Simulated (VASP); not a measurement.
Here is the system:

```yaml
crystal:
  lattice:
    - [0.00000, 3.04470, 3.04470]
    - [3.04470, 0.00000, 3.04470]
    - [3.04470, 3.04470, 0.00000]
  atoms:
    - { symbol: Eu, position: [0.00000, 0.00000, 0.00000] }
    - { symbol: S, position: [0.50000, 0.50000, 0.50000] }
```

These are PW91 GGA, VASP's PBE PAW potentials (set 64) (plane waves; VASP) values and carry that method's errors. Settings: 400 eV cut-off, 7×7×7 Γ-centred mesh, Gaussian smearing of 0.050 eV, potentials Eu_2 S.

The 4f electrons are frozen in the core of the lanthanide potential, so 4f levels, which can set the real gap, and their magnetism are missing.

Give the stress tensor in GPa (positive for a compressed cell).

```
-5.00   0.00   0.00
 0.00  -5.00   0.00
 0.00   0.00  -5.00
```
The pressure is its mean diagonal, -5.00 GPa.

The compound is EuS in the rock salt structure. The cell was not relaxed at this level. The run is one of a series of settings (GGA = 91 against the base run), some of them coarse on purpose.
